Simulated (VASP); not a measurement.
VASP input:

### KPOINTS
```
Automatic mesh
0
Gamma
6 6 6
0 0 0
```

### INCAR
```
SYSTEM = FeO
PREC = Accurate
ENCUT = 520
EDIFF = 1E-6
NELM = 100
ALGO = Normal
LREAL = .FALSE.
LASPH = .TRUE.
ISMEAR = 2
SIGMA = 0.2
GGA = PE
LMAXMIX = 4
ISPIN = 2
MAGMOM = 4.0 -4.0 0.0 0.0
LORBIT = 10
LWAVE = .FALSE.
LCHARG = .FALSE.
ISIF = 2
```

### POSCAR
```
FeO
1
    4.3300000000     2.1650000000     2.1650000000
    2.1650000000     4.3300000000     2.1650000000
    2.1650000000     2.1650000000     4.3300000000
Fe O
2 2
Direct
  0.0000000000   0.0000000000   0.0000000000
  0.5000000000   0.5000000000   0.5000000000
  0.2500000000   0.2500000000   0.2500000000
  0.7500000000   0.7500000000   0.7500000000
```

POTCAR, in this order: Fe O (PBE.64 set). Program: vasp_std.

### Question
Leaving aside the choice of functional (PBE without a U), one numerical setting in this input is risky. Which, and does it do harm here?

### Answer
The risk: Methfessel-Paxton smearing was used on FeO, which in reality is an insulator. Here it does no harm, since PBE without a U wrongly makes this cell a metal, with partly filled bands at the Fermi level: the run (PBE GGA, plane waves, VASP's PBE PAW potentials (set 64)) converges to nearly the same energy (-29.797 against -29.799 eV per cell, extrapolated to zero smearing) and pressure as with the safe setting (Gaussian smearing, ISMEAR = 0 and SIGMA = 0.05).
### OSZICAR
```
       N       E                     dE             d eps       ncg     rms          rms(c)
DAV:   1     0.259114344739E+03    0.25911E+03   -0.14069E+04  2304   0.188E+03
DAV:   2     0.868335156133E+01   -0.25043E+03   -0.24240E+03  2314   0.405E+02
DAV:   3    -0.330819157630E+02   -0.41765E+02   -0.40081E+02  3484   0.170E+02
DAV:   4    -0.353544897178E+02   -0.22726E+01   -0.21687E+01  3260   0.356E+01
DAV:   5    -0.354001103806E+02   -0.45621E-01   -0.45451E-01  3174   0.508E+00    0.216E+01
DAV:   6    -0.315434475647E+02    0.38567E+01   -0.80460E+01  3652   0.113E+02    0.270E+01
DAV:   7    -0.297165685457E+02    0.18269E+01   -0.13223E+01  3792   0.789E+01    0.124E+01
DAV:   8    -0.298376113422E+02   -0.12104E+00   -0.16311E+00  2506   0.107E+01    0.772E+00
DAV:   9    -0.297906612938E+02    0.46950E-01   -0.33048E-01  3954   0.987E+00    0.157E+00
DAV:  10    -0.297975473030E+02   -0.68860E-02   -0.77799E-02  3272   0.587E+00    0.409E-01
DAV:  11    -0.297973994705E+02    0.14783E-03   -0.20198E-02  3568   0.180E+00    0.149E-01
DAV:  12    -0.297975330519E+02   -0.13358E-03   -0.92354E-04  3176   0.350E-01    0.767E-02
DAV:  13    -0.297975625630E+02   -0.29511E-04   -0.12970E-04  3108   0.145E-01    0.456E-02
DAV:  14    -0.297975799017E+02   -0.17339E-04   -0.11515E-04  3630   0.104E-01    0.230E-02
DAV:  15    -0.297975863288E+02   -0.64272E-05   -0.32500E-05  3506   0.703E-02    0.193E-02
DAV:  16    -0.297975874048E+02   -0.10759E-05   -0.55840E-06  2120   0.358E-02    0.917E-03
DAV:  17    -0.297975879583E+02   -0.55353E-06   -0.28502E-06  1558   0.326E-02
   1 F= -.29797588E+02 E0= -.29796908E+02  d E =-.272077E-02  mag=     0.0000
```

The compound is FeO in the rock salt, AFM-II order structure. The cell was not relaxed at this level.
